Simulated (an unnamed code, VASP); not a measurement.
# Au (Au(100)): VASP beside the unnamed code

Aim: how closely do two programs agree when they are given the same cell, functional and k mesh?

Main program and level: unnamed code; plane waves, with VASP 6.6.1 beside it; single point at PBEsol.

## (1) The structure

The cell holds 16 atoms: 16 Au. Cell: a = 5.772 Å, b = 5.772 Å, c = 21.122 Å, α = 90.0°, β = 90.0°, γ = 90.0°. It derives from Au. As first built, before any earlier steps moved the atoms (in the runner's words): 4 layers of fcc Au, cut at this functional's lattice. Vacuum lies along c.

## (2) the unnamed code: single point, PBEsol

The unnamed code runs on its default PAW (the set named soft_2) files.

With cell and atoms fixed, the geometry can't cause a difference; cores, projectors, grids and the points listed under the comparison can.

Input file input.yaml:

```yaml
crystal:
  lattice:
    - [5.7719334496, 0.0, 0.0]
    - [0.0, 5.7719334496, 0.0]
    - [0.0, 0.0, 21.1220599242]
  atoms:
    - { symbol: Au, position: [0.25, 0.25, 0.355079] }
    - { symbol: Au, position: [0.75, 0.25, 0.355079] }
    - { symbol: Au, position: [0.25, 0.75, 0.355079] }
    - { symbol: Au, position: [0.75, 0.75, 0.355079] }
    - { symbol: Au, position: [0.0, 0.0, 0.451693] }
    - { symbol: Au, position: [0.5, 0.0, 0.451693] }
    - { symbol: Au, position: [0.0, 0.5, 0.451693] }
    - { symbol: Au, position: [0.5, 0.5, 0.451693] }
    - { symbol: Au, position: [0.25, 0.25, 0.5488952543] }
    - { symbol: Au, position: [0.75, 0.25, 0.5488952543] }
    - { symbol: Au, position: [0.25, 0.75, 0.5488952543] }
    - { symbol: Au, position: [0.75, 0.75, 0.5488952543] }
    - { symbol: Au, position: [0.0, 0.0, 0.6442559031] }
    - { symbol: Au, position: [0.5, 0.0, 0.6442559031] }
    - { symbol: Au, position: [0.0, 0.5, 0.6442559031] }
    - { symbol: Au, position: [0.5, 0.5, 0.6442559031] }
hamiltonian:
  xc: pbesol
  pseudopotentials: { kind: paw }
kpoints:
  mp_grid: { grid: [4, 4, 1] }
scf:
  occupations: { method: methfessel_paxton, width: 0.15 }
  n_extra_bands: 8
efield:
  axis: 3
  dipole_correction: true
  ramp_width: 0.04
output:
  forces: true
  eigenvalues: true
```

Started as:

```console
> dft run input.yaml --threads 4 --pin off --max-ram 9216MiB --backend cpu --events-out ev --progress --plain --runs-dir out
```

Numbers of over 12 decimals in the logs are rounded to 6 here.

Log:

```text
scf.n_extra_bands = 8 over 152 filled bands (N_el = 304.0): the run solves 160 bands
Engine: dft, aarch64-unknown-linux-gnu
Pseudopotentials: kind: paw
Pseudopotential: Au, paw, valence charge 19, recommended cutoff 420 eV (normal), Au.paw
Functional definition: PBEsol
  exchange = pbesol_x
  correlation = pbesol_c
Crystal: 16 atoms, lattice volume = 703.686 Å³
Basis set: ecut = 420 eV, 13851 PW (Γ), exchange–correlation on 80×80×288 points (8 copies of the dense FFT grid, shifted against one another)
Bands: 160, of which v1, the nominal top of the filled ones, is band 152 counted from 1 (151 counted from 0)
Symmetry: 32 space group operations
Space group: P4mm (ITA 99), of the structure as read, at distance tolerance 8.9e-5 Å
k-points: 6 of 16
Non-local potential: Au, projectors of the file, l = 0: 3, l = 1: 2, l = 2: 2, l = 3: 1
PAW form: soft (Blöchl's): semilocal exchange-correlation on the pseudo side does not see the compensation charge
PAW frozen core: Au, regenerated for the run's functional, and the local potential with it (the file was generated under x = pbe(κ = 0.804, μ = 0.219515), c = pbe(β = 0.066725))
PAW one-centre angular grid: Au, 590 points (default); XC on 64 Gauss nodes
Initial density: superposition of atomic densities (neutral atoms: chi_scale 0, normalization atom), corrected by the library's trained network
Initial wavefunctions: pseudopotential atomic-orbital guess
Functional: x = pbesol(κ = 0.804, μ = 0.123457), c = pbesol(β = 0.046)
SCF iter   1: F=—  HF=-208108.530970 eV  |F-HF|=—  |Δ(HF+E_count)|=         —  Δρ=6.05e-3  dr2=1.22e0  ethr=1.77e-3  p=0.001 e·Å  D=2.52e-4 V/Å  ΔV_dip=-0.01 eV  dr2_dipole=4.66e-5  V_vac-E_F(+/−)=4.79/4.79 eV  ⟨swp⟩=6.5  Hψ=3694  notcnv=0
efield: sawtooth ramp at fractional position 0.9797 (placed from the atoms, in the widest stretch of the axis that holds none; the zero of the levels goes with the place), width 0.0400; the density the first Hamiltonian is built on has a dipole p = 0.001 e·Å; the dipole correction subtracts the counter field D = 2.52e-4 V/Å, which shifts the + side's vacuum level by -0.01 eV against the − side's; the planar-averaged density in the ramp window peaks in size at 1.7e-5 e/Å³
preconditioner: auto → LDOS  [insulator: Δε(μ)=0.246 eV  Ē_g=5.367 eV  σ=0.150 eV  W_gap=0.52  n_scr=154 (ndim 8)  ℏωp=18.6 eV  f_vac=0.555  D(μ)=8.31/eV (n_scr^D=36)  ε∞_Penn≈13.0  β→1.0]
SCF iter   2: F=—  HF=-208108.484717 eV  |F-HF|=—  |Δ(HF+E_count)|=   4.63e-2  S|Δr|=    0.00e0  Δρ=4.52e-3  dr2=1.46e-1  ethr=4.01e-4  p=0.002 e·Å  D=3.96e-4 V/Å  ΔV_dip=-0.01 eV  dr2_dipole=3.26e-5  V_vac-E_F(+/−)=5.03/5.04 eV  ⟨swp⟩=2.2  Hψ=1804  notcnv=0
SCF iter   3: F=—  HF=-208108.452943 eV  |F-HF|=—  |Δ(HF+E_count)|=   3.18e-2  S|Δr|=    0.00e0  Δρ=1.59e-3  dr2=5.94e-2  ethr=4.81e-5  p=0.002 e·Å  D=5.06e-4 V/Å  ΔV_dip=-0.01 eV  dr2_dipole=1.81e-5  V_vac-E_F(+/−)=5.02/5.03 eV  ⟨swp⟩=2.0  Hψ=1601  notcnv=0
SCF iter   4: F=—  HF=-208108.446278 eV  |F-HF|=—  |Δ(HF+E_count)|=   6.66e-3  S|Δr|=    0.00e0  Δρ=7.94e-4  dr2=1.38e-2  ethr=1.96e-5  p=0.002 e·Å  D=4.47e-4 V/Å  ΔV_dip=-0.01 eV  dr2_dipole=2.79e-6  V_vac-E_F(+/−)=5.05/5.06 eV  ⟨swp⟩=2.2  Hψ=1483  notcnv=0
SCF iter   5: F=—  HF=-208108.444416 eV  |F-HF|=—  |Δ(HF+E_count)|=   1.86e-3  S|Δr|=    0.00e0  Δρ=1.81e-4  dr2=9.15e-4  ethr=4.56e-6  p=0.002 e·Å  D=4.60e-4 V/Å  ΔV_dip=-0.01 eV  dr2_dipole=2.60e-6  V_vac-E_F(+/−)=5.07/5.08 eV  ⟨swp⟩=2.2  Hψ=1356  notcnv=0
SCF iter   6: F=—  HF=-208108.444381 eV  |F-HF|=—  |Δ(HF+E_count)|=   3.47e-5  S|Δr|=    0.00e0  Δρ=3.66e-5  dr2=1.96e-5  ethr=3.01e-7  p=0.002 e·Å  D=4.39e-4 V/Å  ΔV_dip=-0.01 eV  dr2_dipole=4.06e-7  V_vac-E_F(+/−)=5.08/5.09 eV  ⟨swp⟩=2.2  Hψ=1550  notcnv=0
SCF iter   7: F=—  HF=-208108.444032 eV  |F-HF|=—  |Δ(HF+E_count)|=   3.49e-4  S|Δr|=    0.00e0  Δρ=1.49e-5  dr2=2.04e-6  ethr=6.46e-9  p=0.002 e·Å  D=4.31e-4 V/Å  ΔV_dip=-0.01 eV  dr2_dipole=6.92e-8  V_vac-E_F(+/−)=5.08/5.09 eV  ⟨swp⟩=2.7  Hψ=1897  notcnv=0
SCF iter   8: F=—  HF=-208108.444033 eV  |F-HF|=—  |Δ(HF+E_count)|=   6.95e-7  S|Δr|=    0.00e0  Δρ=5.61e-6  dr2=6.97e-7  ethr=6.70e-10  p=0.002 e·Å  D=4.24e-4 V/Å  ΔV_dip=-0.01 eV  dr2_dipole=1.10e-8  V_vac-E_F(+/−)=5.08/5.09 eV  ⟨swp⟩=3.0  Hψ=1952  notcnv=0
SCF iter   9: F=-208108.444033 eV  HF=-208108.444033 eV  |F-HF|=1.85e-8  |Δ(HF+E_count)|=   1.64e-7  S|Δr|=    0.00e0  Δρ=1.93e-6  dr2=7.52e-8  ethr=3.29e-11  p=0.002 e·Å  D=4.22e-4 V/Å  ΔV_dip=-0.01 eV  dr2_dipole=2.23e-9  V_vac-E_F(+/−)=5.08/5.09 eV  ⟨swp⟩=8.0  Hψ=4450  notcnv=0
SCF 1 converged in 9 iterations: F = -208108.444033 eV  dr2 = 7.52e-8
  greatest PAW one-centre occupation: 1.001 electrons in one spin orbital (limit 2), on the Au atom at site 7 (counted from 0), in its partial waves of l = 0
SCF converged after 9 iterations
Stability not checked: this state was not tested for a lower state beside it, because cold or Methfessel-Paxton smearing, or corrected tetrahedra, fill the levels in a way that the test cannot read (fill_not_monotonic; see scf.lower_state_search)
Free energy (F): -208108.444033 eV
Harris-Foulkes:  -208108.444033 eV  (|F-HF|=1.85e-8)
Internal energy: -208108.422967 eV  (E = F + TS)
E sigma→0 (E₀):  -208108.438767 eV
Entropy (-TS):   -0.021067 eV (-1.317 meV/atom)
Fermi energy:    4.794118 eV
Step filling:    the computed levels leave a gap of 0.0283 eV = 0.2 smearing widths at the electron count; against every level under it full and every level over it empty, smearing changes F+E_penalty+E_count by -14.177 meV and its σ→0 estimate by -8.910 meV
Dipole field:    D = 0.000388 V/Å  (p = 0.001508 e·Å, saw-weighted, corrected)
Work function:   Φ+ = 5.0844 eV   Φ− = 5.0925 eV
Levels:          The Fermi level and band energies are counted from a zero that moves with the ramp; work functions are not
--- Per-component energies (eV) ---
  E_band       = -8055.267586
  E_kinetic    = 9666.196962
  E_local      = -369341.465263  (includes V_loc(G=0)·N_el)
  E_nonlocal   = 1245.436381
  E_hartree    = 180288.051256
  E_xc         = -3613.429681
  E_vxc        = -4377.426031  (∫ρ·V_xc dr)
  E_paw        = -153054.808534  (= ΣΔE_a)
  E_vpaw       = -5824.280219  (= ΣTr[D̂ρ^β])
  E_aug_tail   = 0.022890  (compensation charges beyond the density's cutoff)
  E_efield     = 0.000000  (sawtooth field / dipole correction)
  E_vefield    = -0.000780  (∫n·V_field dr)
  E_ewald      = 126696.621358
  E_core_change = 4.951665  (= ΣΔE_core)
  E_smearing   = -0.021067  (= −TS)
  E_closure    = -0.000000  (closes the sum)
  Σ components = -208108.444033   (vs F -208108.444033, Δ=0.00e0)
--- Forces (eV/Å), atoms counted from 1 ---
  atom   1  Au     0.00000000    -0.00000000     0.13384132
  atom   2  Au     0.00000000     0.00000000     0.13384132
  atom   3  Au     0.00000000     0.00000000     0.13384132
  atom   4  Au     0.00000000     0.00000000     0.13384132
  atom   5  Au    -0.00000000     0.00000000    -0.11278323
  atom   6  Au    -0.00000000    -0.00000000    -0.11278323
  atom   7  Au    -0.00000000     0.00000000    -0.11278323
  atom   8  Au    -0.00000000     0.00000000    -0.11278323
  atom   9  Au     0.00000000    -0.00000000     0.00347332
  atom  10  Au     0.00000000    -0.00000000     0.00347332
  atom  11  Au     0.00000000    -0.00000000     0.00347332
  atom  12  Au     0.00000000    -0.00000000     0.00347332
  atom  13  Au    -0.00000000     0.00000000    -0.02453188
  atom  14  Au    -0.00000000    -0.00000000    -0.02453188
  atom  15  Au    -0.00000000    -0.00000000    -0.02453188
  atom  16  Au    -0.00000000    -0.00000000    -0.02453188
  max |Σ_I F_I| component: 1.86e-6 eV/Å
--- Band table (eV; the first three rows and the last of 6) ---
  k-point 0: bands = [... 148 lower, 4.5028, 4.5028, 4.5092, 4.5092, 4.8074, 4.8074, 4.8263, 4.8263, ... 4 higher]
  k-point 1: bands = [... 148 lower, 3.1689, 4.5952, 4.8546, 4.8555, 4.8879, 5.5008, 5.5055, 6.2011, ... 4 higher]
  k-point 2: bands = [... 148 lower, 3.4860, 3.4860, 5.4373, 5.4373, 5.4388, 5.4388, 6.0530, 6.0530, ... 4 higher]
  k-point 5: bands = [... 148 lower, 3.2821, 3.2821, 3.2821, 3.2821, 4.8656, 4.8656, 4.8656, 4.8656, ... 4 higher]
```

It took 17 s on 4 threads of Arm Neoverse V1, shared host; peak memory 2.2 GiB; 65 s of CPU time.

The column dr2 measures how far the density is from self-consistency, as an energy; F and HF (Harris–Foulkes) agree once it is small.

(Part 1 of 2 ends here.)

[Lines on the potential files, build, host, timing and source positions are cut from VASP's logs without a mark.]

[Logs are printed without paths, hosts, clocks, repeated set-up lines and the standing remarks that a program may print on its own settings, such as how far it seeks lower states.]

[Hosts, paths, dates, database ids (printed as entryN), source tags and the programs' standing remarks are cut or masked in the printed files.]
